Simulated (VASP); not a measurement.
# Be3Ag in VASP: further runs

Runs on Be3Ag. Level: PBE. Tasks: single point.

Everything below comes from runs of VASP 6.6.1. Logs are shortened: lines on timing, memory, paths and dates and some standing lists are left out, and cuts for length are marked.

## (1) The cell of the first run

The cell holds a disordered packing, 20 atoms: a = 5.997 Å, b = 5.839 Å, c = 6.053 Å, α = 89.94°, β = 93.12°, γ = 89.84°.

## (2) Single point, PBE

Input file INCAR:

```
PREC = Accurate ; ENCUT = 520
EDIFF = 1E-6 ; ISMEAR = -1
SIGMA = 0.1844 ; LREAL = Auto
LASPH = T ; NELM = 100
ALGO = Normal ; ISIF = 2
LWAVE = F ; LCHARG = F
GGA = PE ; ISYM = 0
NBANDS = 58
```

Input file KPOINTS:

```
Automatic mesh
0
Gamma
  1 1 1
  0.25 0.25 0.25
```

Input file POSCAR:

```
Be3Ag
1.0
    5.9946500000      0.0085350000     -0.1640780000
    0.0085350000      5.8394660000      0.0032650000
   -0.1640780000      0.0032650000      6.0504030000
Be Ag
15 5
Direct
    0.6063530771      0.6066794090      0.7653889157
    0.7518232357      0.2747024302      0.6973009483
    0.4194603750      0.9145241975      0.5702751202
    0.3036456270      0.6445336041      0.2687036161
    0.7239331881      0.2710023195      0.0641346844
    0.9704279857      0.4166738952      0.4429870940
    0.0045108750      0.5479410694      0.7645497511
    0.3167758754      0.5046134536      0.5927143017
    0.5726276831      0.9049287557      0.1751673422
    0.9972320700      0.0807401168      0.0512886872
    0.1870107003      0.0579573796      0.3291627204
    0.2223381865      0.1909041088      0.6683892797
    0.6496466214      0.6638965986      0.4262331114
    0.0406672779      0.7920218054      0.4540584577
    0.8546049476      1.0644501738      0.3939811019
    0.3441446891      0.3723817423     -0.0348539187
    0.7998773526      0.9033060736      0.7552657206
    0.2760447957      0.8258641337      0.9085537660
    0.8799697244      0.6066044847      0.0931683573
    0.5424935801      0.2510659851      0.3771924831
```

Potentials or basis: VASP PAW PBE potentials, release 64 (Be, Ag).

Launch:

```bash
$ cat potpaw_PBE.64/Be/POTCAR potpaw_PBE.64/Ag/POTCAR > POTCAR
$ mpirun -np 1 vasp_std > vasp.out
```

OUTCAR:

```text
PREC = Accurate
   ENCUT = 520
   EDIFF = 1E-6
   ISMEAR = -1
   LREAL = Auto
   LASPH = T
   NELM = 100
   ISIF = 2
   GGA = PE
   ISYM = 0

 ion  position               nearest neighbor table
   1  0.606  0.607  0.765-   8 2.07  17 2.09  13 2.11   2 2.17  16 2.45  19 2.50  18 2.55
   2  0.752  0.275  0.697-   1 2.17  17 2.21   7 2.23   6 2.24   5 2.24  20 2.26  15 2.32
   3  0.419  0.915  0.570-  12 2.10  11 2.13  13 2.22  18 2.32  20 2.42  17 2.49
   4  0.304  0.645  0.269-   8 2.12  14 2.16  13 2.24   9 2.31  18 2.42  16 2.45  19 2.71  20 2.76

   5  0.724  0.271  0.064-  10 1.98  19 2.18   2 2.24  20 2.24  16 2.40  17 2.90
   6  0.970  0.417  0.443-   7 2.09  15 2.19  14 2.23   2 2.24   8 2.28  12 2.38  19 2.42  20 2.75

   7  0.005  0.548  0.765-   6 2.09  19 2.19   8 2.21   2 2.23  14 2.38  17 2.41  18 2.43  16 2.53

   8  0.317  0.505  0.593-  12 1.98   1 2.07   4 2.12   7 2.21   6 2.28  16 2.38  20 2.43  18 2.70

   9  0.573  0.905  0.175-  13 2.10  15 2.29   4 2.31  20 2.37  18 2.38  19 2.60  17 2.95
  10  0.997  0.081  0.051-   5 1.98  11 1.98  15 2.29  17 2.34  18 2.43  16 2.76  19 2.87
  11  0.187  0.058  0.329-  14 1.96  10 1.98  15 2.05   3 2.13  12 2.20  20 2.42  18 2.96
  12  0.222  0.191  0.668-   8 1.98   3 2.10  16 2.18  11 2.20   6 2.38  18 2.59  20 2.70
  13  0.650  0.664  0.426-   9 2.10   1 2.11   3 2.22   4 2.24  20 2.51  19 2.53  17 2.56
  14  0.041  0.792  0.454-  11 1.96  15 1.96   4 2.16   6 2.23   7 2.38  17 2.47  19 2.58
  15  0.855  0.064  0.394-  14 1.96  11 2.05  20 2.16   6 2.19  10 2.29   9 2.29   2 2.32  17 2.42

  16  0.344  0.372  0.965-  12 2.18   8 2.38   5 2.40   4 2.45   1 2.45   7 2.53  18 2.70  10 2.76
                            20 2.79  19 3.23  18 3.23  19 3.54
  17  0.800  0.903  0.755-   1 2.09   2 2.21  10 2.34   7 2.41  15 2.42  14 2.47   3 2.49  13 2.56
                            19 2.70   5 2.90   9 2.95  18 2.99  18 3.36  20 3.37
  18  0.276  0.826  0.909-   3 2.32   9 2.38   4 2.42  10 2.43   7 2.43   1 2.55  12 2.59  16 2.70
                             8 2.70  11 2.96  19 2.97  17 2.99  16 3.23  17 3.36
  19  0.880  0.607  0.093-   5 2.18   7 2.19   6 2.42   1 2.50  13 2.53  14 2.58   9 2.60  17 2.70
                             4 2.71  10 2.87  18 2.97  16 3.23  20 3.43  16 3.54
  20  0.542  0.251  0.377-  15 2.16   5 2.24   2 2.26   9 2.37  11 2.42   3 2.42   8 2.43  13 2.51
                            12 2.70   6 2.75   4 2.76  16 2.79  17 3.37  19 3.43

IMPORTANT INFORMATION: All symmetrisations will be switched off!
NOSYMM: (Re-)initialisation of all symmetry stuff for point group C_1.

----------------------------------------------------------------------------------------

                                     Primitive cell

  volume of cell :     211.6400

  direct lattice vectors                    reciprocal lattice vectors
     5.994650000  0.008535000 -0.164078000     0.166939677 -0.000246531  0.004527291
     0.008535000  5.839466000  0.003265000    -0.000246531  0.171248951 -0.000099097
    -0.164078000  0.003265000  6.050403000     0.004527291 -0.000099097  0.165401074

  length of vectors
     5.996901121  5.839473150  6.052628248     0.167001236  0.171249157  0.165463051

  position of ions in fractional coordinates (direct lattice)
     0.606353077  0.606679409  0.765388916
     0.751823236  0.274702430  0.697300948
     0.419460375  0.914524198  0.570275120
     0.303645627  0.644533604  0.268703616
     0.723933188  0.271002319  0.064134684
     0.970427986  0.416673895  0.442987094
[... 12 lines left out ...]
     0.879969724  0.606604485  0.093168357
     0.542493580  0.251065985  0.377192483

  ion indices of the primitive-cell ions
   primitive index   ion index
                 1           1
                 2           2
                 3           3
                 4           4
                 5           5
                 6           6
[... 12 lines left out ...]
                19          19
                20          20

----------------------------------------------------------------------------------------

 KPOINTS: Automatic mesh

Automatic generation of k-mesh.
 Grid dimensions read from file:
 generate k-points for:    1    1    1

 Generating k-lattice:

  Cartesian coordinates                     Fractional coordinates (reciprocal lattice)
     0.166939677 -0.000246531  0.004527291     1.000000000 -0.000000000  0.000000000
    -0.000246531  0.171248951 -0.000099097     0.000000000  1.000000000  0.000000000
     0.004527291 -0.000099097  0.165401074     0.000000000  0.000000000  1.000000000

  Length of vectors
     0.167001236  0.171249157  0.165463051

  Shift w.r.t. Gamma in fractional coordinates (k-lattice)
     0.250000000  0.250000000  0.250000000

 Subroutine IBZKPT returns following result:
 ===========================================

 Found      1 irreducible k-points:

 Following reciprocal coordinates:
            Coordinates               Weight
  0.250000  0.250000  0.250000      2.000000
   k-points           NKPTS =      1   k-points in BZ     NKDIM =      1   number of bands    NBANDS=     58
   number of dos      NEDOS =    301   number of ions     NIONS =     20
   total plane-waves  NPLWV = 110592
   dimension x,y,z NGX =    48 NGY =   48 NGZ =   48
   dimension x,y,z NGXF=    96 NGYF=   96 NGZF=   96
   ions per type =              15   5
   NGX,Y,Z   is equivalent  to a cutoff of  13.31, 13.67, 13.18 a.u.
   NGXF,Y,Z  is equivalent  to a cutoff of  26.61, 27.33, 26.37 a.u.
 SYSTEM =  unknown system
   PREC   = accura    normal or accurate (medium, high low for compatibility)
   ISTART =      0    job   : 0-new  1-cont  2-samecut
   ICHARG =      2    charge: 1-file 2-atom 10-const
   ISPIN  =      1    spin polarized calculation?
   LNONCOLLINEAR =      F non collinear calculations
   LSORBIT =      F    spin-orbit coupling
   LASPH  =      T    aspherical Exc in radial PAW
   ENCUT  =  520.0 eV  38.22 Ry    6.18 a.u.  11.15 10.86 11.25*2*pi/ulx,y,z
   NELM   =    100;   NELMIN=  2; NELMDL= -5     # of ELM steps
   EDIFF  = 0.1E-05   stopping-criterion for ELM
   LREAL  =      T    real-space projection
   EDIFFG = 0.1E-04   stopping-criterion for IOM
   NSW    =      0    number of steps for IOM
   IBRION =     -1    ionic relax: 0-MD 1-quasi-New 2-CG
   NFREE  =      0    steps in history (QN), initial steepest desc. (CG)
   ISIF   =      2    stress and relaxation
   ISYM   =      0    0-nonsym 1-usesym 2-fastsym
   POTIM  = 0.5000    time-step for ionic-motion
   TEBEG  =    0.0;   TEEND  =   0.0 temperature during run
   PSTRESS=    0.0 pullay stress
   NELECT =      85.0000    total number of electrons
   NUPDOWN=      -1.0000    fix difference up-down
   EMIN   =  10.00;   EMAX   =-10.00  energy-range for DOS
   EFERMI =   0.00;   METHOD = LEGACY
   ISMEAR =    -1;   SIGMA  =   0.18  broadening in eV -4-tet -1-fermi 0-gaus
   EFERMI_NEDOS =   21; number of points for ismear=-14 and -15
   IALGO  =     38    algorithm
   IMIX   =      4    mixing-type and parameters
     AMIX     =   0.40;   BMIX     =  1.00
     AMIX_MAG =   1.60;   BMIX_MAG =  1.00
  volume/ion in A,a.u.               =      10.58        71.41
  Fermi-wavevector in a.u.,A,eV,Ry     =   1.207856  2.282517 19.849765  1.458917
  Thomas-Fermi vector in A             =   2.343481
   LORBIT       =      0    0 simple, 1 ext, 2 COOP (PROOUT), +10 PAW based schemes
   GGA     = PE    functional components
   LHFCALC =     F    Hartree Fock is set to
   AEXX    =    0.0000 exact exchange contribution
   IVDW    =     0    specifies the selected vdW correction
   LEPSILON=     F    determine dielectric tensor
   LRPA    =     F    only Hartree local field effects (RPA)
 non-spin polarized calculation
  energy-cutoff  :      520.00
  volume of cell :      211.64
 maximum number of plane-waves:      5701
 NGX is ok and might be reduce to    48
   NGX = 23   NGY = 21   NGZ = 23

 number of electron      85.0000001 magnetization

 Free energy of the ion-electron system (eV)
  ---------------------------------------------------
  ext. energy  EPLUGINS =         0.00000000
  ---------------------------------------------------
  free energy    TOTEN  =       -63.50616059 eV

  energy without entropy =      -63.17367841  energy(sigma->0) =      -63.33991950

 E-fermi :   7.2871     XC(G=0): -11.1200

 val. band max:        7.2716693825   @ k =   0.2500   0.2500   0.2500
 cond. band min:       8.1724374616   @ k =   0.2500   0.2500   0.2500
 fundamental gap:      0.9007680791
 Fermi energy:         7.2871379499

 k-point     1 :       0.2500    0.2500    0.2500
  band No.  band energies     occupation
      1      -1.9399      2.00000
      2      -0.6765      2.00000
      3      -0.5933      2.00000
      4      -0.2631      2.00000
      5       0.0432      2.00000
      6       0.1772      2.00000
[... 46 lines left out ...]
     53      11.3520      0.00000
     54      11.7435      0.00000
 [bands above 54 left out]

------------------------ aborting loop because EDIFF is reached ----------------------------------------

  FORCE on cell =-STRESS in cart. coord.  units (eV):
  Direction    XX          YY          ZZ          XY          YZ          ZX
  --------------------------------------------------------------------------------------
  -------------------------------------------------------------------------------------
  Total        6.2939918     14.7066460     14.8712157     -2.1781401     -6.4100619     -1.4147343
  in kB       47.6473792    111.3336591    112.5795004    -16.4891646    -48.5260640    -10.7099574
  external PRESSURE =      90.5201796 kB  Pullay stress =       0.0000000 kB

 VOLUME and BASIS-vectors are now :
 -----------------------------------------------------------------------------
  energy-cutoff  :      520.00
  volume of cell :      211.64
      direct lattice vectors                 reciprocal lattice vectors
     5.994650000  0.008535000 -0.164078000     0.166939677 -0.000246531  0.004527291
     0.008535000  5.839466000  0.003265000    -0.000246531  0.171248951 -0.000099097
    -0.164078000  0.003265000  6.050403000     0.004527291 -0.000099097  0.165401074

 POSITION                                       TOTAL-FORCE (eV/Angst)
 -----------------------------------------------------------------------------------
      3.51447      3.55036      4.53340        -0.271415     -1.265047      1.013646
      4.39485      1.61281      4.09649         0.499739      0.737755      0.780100
      2.42875      5.34578      3.38456         0.234429     -1.262299     -0.989342
      1.78166      3.76720      1.57805         0.043257      0.462971      0.364452
      4.33152      1.58890      0.27014        -0.643841     -0.842474     -0.407177
      5.74825      2.44288      2.52238         0.302578      0.060671     -0.733276
[... 12 lines left out ...]
      5.26500      3.55006      0.42130         0.448725      0.997570      1.589856
      3.19231      1.47195      2.19398        -1.982017      1.529762      0.197158
 -----------------------------------------------------------------------------------
    total drift:                               -0.002370      0.001649     -0.007190

  FREE ENERGIE OF THE ION-ELECTRON SYSTEM (eV)
  ---------------------------------------------------
  free  energy   TOTEN  =       -63.5061605890 eV

  energy  without entropy=      -63.1736784092  energy(sigma->0) =      -63.33991950
```

Wall time 21 s (1 thread of AMD EPYC 9R45 (Zen 5), shared host); peak memory 0.28 GiB.

What came out:

| Item | Value |
| --- | --- |
| Free energy | -63.5062 eV |
| Pressure | 9.1 GPa |
| Largest force | 2.775 eV/Å |
| Band gap on the k mesh | zero (an odd number of electrons rules out a gap without spin polarisation) |

Forces on the atoms (eV/Å):
```
Be  -0.271 -1.265  1.014
Be   0.500  0.738  0.780
Be   0.234 -1.262 -0.989
Be   0.043  0.463  0.364
Be  -0.644 -0.842 -0.407
Be   0.303  0.061 -0.733
Be  -0.003 -0.662 -0.664
Be  -0.320  1.574 -0.704
Be   0.089  0.349 -0.446
Be   0.020 -0.067 -0.851
Be   1.764  0.662 -0.396
Be  -2.189 -1.661 -0.385
Be   0.911 -0.416  0.155
Be   0.503 -1.887  0.955
Be   0.175 -0.253 -0.630
Ag  -0.209 -0.889  1.319
Ag   0.826  1.735 -0.003
Ag  -0.198  1.097 -0.165
Ag   0.449  0.998  1.590
Ag  -1.982  1.530  0.197
```

Stress tensor (GPa, compression positive):
```
 4.76 -1.65 -1.07
-1.65 11.13 -4.85
-1.07 -4.85 11.26
```

Levels at points of the mesh, in eV from the Fermi level:
```csv
k point,band 39,band 40,band 41,band 42,band 43,band 44,band 45,band 46,band 47,band 48
"(0.25, 0.25, 0.25)",-1.61,-1.36,-0.84,-0.74,-0.02,0.89,1.41,1.79,2.30,2.60
```

Caveat: the k points lie up to 1.08 Å⁻¹ apart, too coarse for converged energies and pressures of a metal; the atoms stand as in a frame of molecular dynamics.

## (3) Single point, PBE

Edit INCAR of step 2 so:

```diff
@@ -2,3 +2,3 @@
 EDIFF = 1E-6 ; ISMEAR = -1
-SIGMA = 0.1844 ; LREAL = Auto
+SIGMA = 0.1327 ; LREAL = Auto
 LASPH = T ; NELM = 100
```

KPOINTS is that of step 2.

Input file POSCAR:

```
Be3Ag
1.0
    5.9946500000      0.0085350000     -0.1640780000
    0.0085350000      5.8394660000      0.0032650000
   -0.1640780000      0.0032650000      6.0504030000
Be Ag
15 5
Direct
    0.5696808483      0.5951545858      0.8063722226
    0.7633062142      0.3207895449      0.7337030904
    0.4215284005      0.8565125985      0.5032335901
    0.2731849258      0.5970261069      0.2752570938
    0.6942123825      0.2833814401      0.0969716792
    1.0149117598      0.3794100723      0.3725913659
   -0.0422922096      0.5590214272      0.7511016330
    0.2672826728      0.4743159661      0.6305620576
    0.5821638483      0.8922139749      0.0863891548
    0.9679792384      0.1548770339      0.0343410883
    0.2045068477      0.0382550846      0.2766518481
    0.1319687953      0.1257240497      0.6233790852
    0.7208853160      0.6179545405      0.5092541438
    0.0715575225      0.7686878521      0.5012802039
    0.8425299676     -0.0100241751      0.3561520383
    0.3198685176      0.3059051716      1.0024726628
    0.7702567955      0.9536793186      0.7408583249
    0.2216011339      0.8317865392      0.9330533996
    0.8999794318      0.6484889281      0.1245417055
    0.5396679017      0.2153246775      0.4008580246
```

Potentials or basis: VASP PAW PBE potentials, release 64 (Be, Ag).

Launch:

```bash
$ cat potpaw_PBE.64/Be/POTCAR potpaw_PBE.64/Ag/POTCAR > POTCAR
$ mpirun -np 1 vasp_std > vasp.out
```

Wall time 22 s (1 thread of AMD EPYC 9R45 (Zen 5), shared host); peak memory 0.28 GiB.

It converged, with:

| Quantity | Value |
| --- | --- |
| Free energy | -64.4291 eV |
| Pressure | 7.5 GPa |
| Largest force | 2.442 eV/Å |
| Band gap on the k mesh | zero (an odd number of electrons rules out a gap without spin polarisation) |

Forces on the atoms (eV/Å):
```
Be   0.251  0.541  1.007
Be  -0.870 -1.045 -0.114
Be  -0.101 -0.838  0.728
Be   1.615  0.478  0.070
Be  -0.519  0.991 -0.697
Be  -0.821 -0.913  1.107
Be   1.041  0.737  0.576
Be   0.735  0.431 -0.933
Be  -0.501  0.251  0.952
Be   0.688 -0.510 -0.708
Be  -0.167 -0.637  0.500
Be  -0.268 -0.269  0.348
Be  -0.214 -0.030 -1.700
Be   0.390 -0.233 -0.081
Be   0.184  0.518 -0.423
Ag  -0.138  0.961 -1.294
Ag  -0.008 -1.248  0.533
Ag   1.488  0.118 -1.932
Ag  -1.680 -0.735  0.707
Ag  -1.106  1.432  1.354
```

Stress tensor (GPa, compression positive):
```
11.17  0.09 -0.73
 0.09  6.92 -4.72
-0.73 -4.72  4.42
```

Levels at points of the mesh, in eV from the Fermi level:
```
           k point  band 40  band 41  band 42  band 43  band 44  band 45
(0.25, 0.25, 0.25)    -1.70    -1.34    -0.82     0.00     0.66     1.32
```

Caveat: the k points lie up to 1.08 Å⁻¹ apart, too coarse for converged energies and pressures of a metal; the atoms stand as in a frame of molecular dynamics.

## (4) Single point, PBE

Input file INCAR:

```
PREC     = Accurate       # precision mode
ENCUT    = 520            # plane-wave cutoff, eV
EDIFF    = 1E-7           # SCF threshold, eV
ISMEAR   = -1             # smearing method
SIGMA    = 0.1327         # smearing width, eV
LREAL    = Auto         
LASPH    = T              # aspherical terms in the spheres
NELM     = 60             # most SCF steps
ALGO     = Normal         # electronic algorithm
ISIF     = 2              # what is computed and relaxed
LWAVE    = F              # write WAVECAR
LCHARG   = T              # write CHGCAR
GGA      = PE             # functional
LELF     = T              # ELF
LVHAR    = T            
ISYM     = 0            
NBANDS   = 58             # bands
```

KPOINTS is that of step 3.

Input file POSCAR:

```
Be3Ag
1.0
    5.9946500000      0.0085350000     -0.1640780000
    0.0085350000      5.8394660000      0.0032650000
   -0.1640780000      0.0032650000      6.0504030000
Be Ag
15 5
Direct
    0.5829829903      0.6238147668      0.8928390271
    0.6400527021      0.2977986956      0.7500130577
    0.4243695982      0.8953557984      0.5204480393
    0.4556742484      0.6394840378      0.2384453075
    0.6748883454      0.3794712294      0.1303173287
    1.0525342071      0.3821914039      0.3702640721
   -0.0290402800      0.3481576609      0.7191531530
    0.3027896704      0.5847791433      0.5941088254
    0.5967350746      1.0228943419      0.0465956313
    0.9281751316      0.1449169711     -0.0109343187
    0.1920379217      0.0133474858      0.2134048953
    0.1568242939      0.0666545260      0.5680447715
    0.7115345633      0.5643659215      0.4944692962
    0.0890738203      0.7723717157      0.4160434042
    0.8284468472      0.0439061859      0.3131780723
    0.3300021444      0.3375433119      0.9509153379
    0.8092869151      0.9121377723      0.6986914836
    0.2820842657      0.8198985672      0.8877806740
    0.9380484908      0.6357994724      0.0763718111
    0.4749465497      0.2368052388      0.4165973921
```

Launch:

```bash
$ cat potpaw_PBE.64/Be/POTCAR potpaw_PBE.64/Ag/POTCAR > POTCAR
$ mpirun -np 1 vasp_std > vasp.out
```

It took 25 s on 1 thread of AMD EPYC 9R45 (Zen 5), shared host; peak memory 0.28 GiB.

Results (log left out):

```
Free energy            : -64.1478 eV
Pressure               : 7.8 GPa
Largest force          : 2.691 eV/Å
Band gap on the k mesh : zero (an odd number of electrons rules out a gap without spin polarisation)
```

Forces in eV/Å, atoms in the order of the input:
```
Be   1.339  0.487 -1.241
Be   0.554 -0.354  0.863
Be   1.314 -2.046 -0.384
Be  -1.121  0.886  0.277
Be   0.813 -1.533  0.573
Be   0.079 -0.406 -0.210
Be   0.160  1.499 -1.160
Be   0.968 -2.505  0.179
Be  -0.943 -0.369 -0.515
Be   0.237  0.116  0.896
Be   0.700  0.738 -0.138
Be  -1.247  1.725  0.634
Be   0.383  0.362  0.304
Be  -0.923 -1.036  0.360
Be   0.975 -0.075  0.957
Ag  -1.799 -0.763  0.140
Ag  -0.107 -0.019 -0.278
Ag  -1.055  1.533 -0.168
Ag  -0.160  0.401  0.246
Ag  -0.167  1.361 -1.335
```

Stress tensor (GPa, compression positive):
```
 7.82 -1.46 -1.16
-1.46 10.57 -2.97
-1.16 -2.97  5.14
```

Levels at points of the mesh, in eV from the Fermi level:
| k point | band 39 | band 40 | band 41 | band 42 | band 43 | band 44 | band 45 | band 46 |
| --- | --- | --- | --- | --- | --- | --- | --- | --- |
| (0.25, 0.25, 0.25) | -1.69 | -1.60 | -1.10 | -0.61 | 0.02 | 0.40 | 1.19 | 1.76 |

Caveat: the k points lie up to 1.08 Å⁻¹ apart, too coarse for converged energies and pressures of a metal; the atoms stand as in a frame of molecular dynamics.

## (5) The runs side by side

```tsv
cell	smearing	gap on the mesh (eV)	pressure (GPa)	largest force (eV/Å)
as given, atomic positions A	fermi-dirac 0.1844 eV	none	9.1	2.77
as given, atomic positions B	fermi-dirac 0.1327 eV	none	7.5	2.44
as given, atomic positions C	fermi-dirac 0.1327 eV	none	7.8	2.69
```

Alike in all rows: task single point; level PBE; potentials or basis VASP PAW PBE potentials, release 64 (Be, Ag); no spin polarisation; k mesh 1 × 1 × 1, shifted; cutoff (eV) 520.

Caveats: all runs use coarse meshes; the atoms stand as in a frame of molecular dynamics.

Absolute energies hang on the potentials; compare differences alone.

The gap in the log of VASP goes by the Fermi energy; the results here count the filled bands.